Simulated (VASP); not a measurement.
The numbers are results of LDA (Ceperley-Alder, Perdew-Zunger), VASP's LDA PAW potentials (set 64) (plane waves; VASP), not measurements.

VASP input:

### INCAR
```
SYSTEM = Cd
PREC = Accurate
ENCUT = 500
EDIFF = 1E-6
NELM = 100
ALGO = Normal
LREAL = .FALSE.
LASPH = .TRUE.
ISMEAR = 1
SIGMA = 0.1
LMAXMIX = 4
LWAVE = .FALSE.
LCHARG = .FALSE.
IBRION = 2
ISIF = 3
NSW = 40
EDIFFG = -0.02
PSTRESS = 50
```

### POSCAR
```
Cd
1
    1.4587211103    -2.5265794375     0.0000000000
    1.4587211103     2.5265794375     0.0000000000
   -0.0000000000     0.0000000000     5.0995638453
Cd
2
Direct
  0.3333330000   0.6666670000   0.2500000000
  0.6666670000   0.3333330000   0.7500000000
```

KPOINTS:
```
Automatic mesh
0
Gamma
14 14 7
0 0 0
```

POTCAR, in this order: Cd (LDA.64 set). Program: vasp_std.

Estimate the energy per atom (σ→0) and band gap (on the k-mesh).

- energy per atom (σ→0) = -1.501 eV/atom
- band gap (on the k-mesh) = none (metal, semimetal or under 0.01 eV)

File OSZICAR:
```
...
DAV:   5    -0.319402575220E+01   -0.10644E-04   -0.10644E-04  3904   0.988E-02    0.665E+00
DAV:   6    -0.302383121477E+01    0.17019E+00   -0.41571E-01  3360   0.905E+00    0.490E+00
DAV:   7    -0.300381436585E+01    0.20017E-01   -0.46806E-02  3704   0.230E+00    0.188E+00
DAV:   8    -0.300141814626E+01    0.23962E-02   -0.55029E-03  3392   0.114E+00    0.106E-01
DAV:   9    -0.300142605330E+01   -0.79070E-05   -0.12251E-05  4104   0.469E-02    0.445E-02
DAV:  10    -0.300143318678E+01   -0.71335E-05   -0.43368E-06  3360   0.251E-02    0.245E-03
DAV:  11    -0.300143317004E+01    0.16743E-07   -0.19191E-07  2032   0.590E-03
   1 F= -.18283530E+01 E0= -.18283061E+01  d E =-.182835E+01
```

The compound is Cd in the hcp structure. It was relaxed first under an external pressure of 5 GPa. F and E0 in the last line of OSZICAR include the pressure-volume term for the whole cell of two atoms; the energy per atom above doesn't.
